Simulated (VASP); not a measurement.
A run of VASP 6.6.1 is set up as follows.

Contents of INCAR:

```
PREC = Accurate ; ENCUT = 520
EDIFF = 1E-6 ; ISMEAR = 0
SIGMA = 0.1 ; LREAL = False
LASPH = True ; NELM = 100
ALGO = Fast ; ISIF = 2
LWAVE = False ; LCHARG = False
GGA = PE ; NBANDS = 24
```

The input KPOINTS:

```
regular mesh
0
Gamma
  14 14 6
```

File POSCAR:

```
La2SiO
1.0
    3.2644632588      0.0000000000      0.0000000000
    0.0000000000      3.2644632588      0.0000000000
    0.0000000000      0.0000000000      7.4393793104
La Si O
2 1 1
Direct
    0.5000000000      0.5000000000      0.2808770886
    0.5000000000      0.5000000000      0.7191229114
    0.0000000000      0.0000000000      0.0000000000
    0.0000000000      0.0000000000      0.5000000000
```

Potentials or basis: VASP PAW PBE potentials, release 64 (La, Si, O).

Command:

```bash
$ cat potpaw_PBE.64/La/POTCAR potpaw_PBE.64/Si/POTCAR potpaw_PBE.64/O/POTCAR > POTCAR
$ mpirun -np 1 vasp_std > vasp.out
```

Question: Predict the pressure.

Answer: -0.1 GPa.

Question: Estimate the largest force.

Answer: 0.010 eV/Å.

Question: Predict the band gap on the k mesh.

Answer: None (metal or under the smearing width).

Forces in eV/Å, atoms in the order of the input:
```
La   0.000  0.000 -0.010
La   0.000  0.000  0.010
Si   0.000  0.000  0.000
O    0.000  0.000  0.000
```

The run has no spin-orbit coupling, so splittings on La are missing.

Time and hardware: the PBE single point behind this (4 atoms in its input) needed 19 min (wall time) on one MPI rank of Intel Xeon Platinum 8375C (Ice Lake). The host was shared, so the time is rough.
